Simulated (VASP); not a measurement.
Crystal: CeBS2.

```
CELL_PARAMETERS angstrom
3.82092 0.00000 0.00000
-1.91046 3.30902 0.00000
0.00000 -2.20601 6.49767
ATOMIC_POSITIONS crystal
Ce 0.50000 0.00000 0.50000
B 0.00000 0.00000 0.00000
S 0.24146 0.48292 0.72438
S 0.75854 0.51708 0.27562
```

The cell was built by a generator and needn't be a form met in nature.

Base run:

* Program: VASP 6.6.1
* Functional: LDA
* Potentials or basis: VASP PAW LDA potentials, release 64 (Ce, B, S)
* Cutoff: 520 eV
* k mesh: 6 × 6 × 6
* Occupations: fermi-dirac, width 0.1 eV
* Spin: no spin polarisation

Its results: band gap on the k mesh none (metal or under the smearing width); pressure 5.2 GPa; largest force 1.629 eV/Å.

Question: The run is repeated on the same cell with these changes: occupations from fermi-dirac, width 0.1 eV to tetrahedron. What comes out?

Answer: Band gap on the k mesh none (metal or under the smearing width); pressure 4.6 GPa; largest force 1.573 eV/Å.

Caveats: the run has no spin polarisation; without U or exact exchange the f levels are misplaced, which can close gaps and shift moments and volumes; forces of over 1 eV/Å show positions far from the minimum, so gaps and moduli don't describe the material at rest; tetrahedron occupations give inexact forces and stress in metals (some runs).

Of two timed runs behind this (LDA single point; inputs of 4 atoms), the shorter needed 93 s of wall time and the longer 94 s, on one MPI rank of Intel Xeon 6975P-C (Granite Rapids). Launch command: `mpirun -np 1 vasp_std > vasp.out`. The hosts were shared with other jobs.
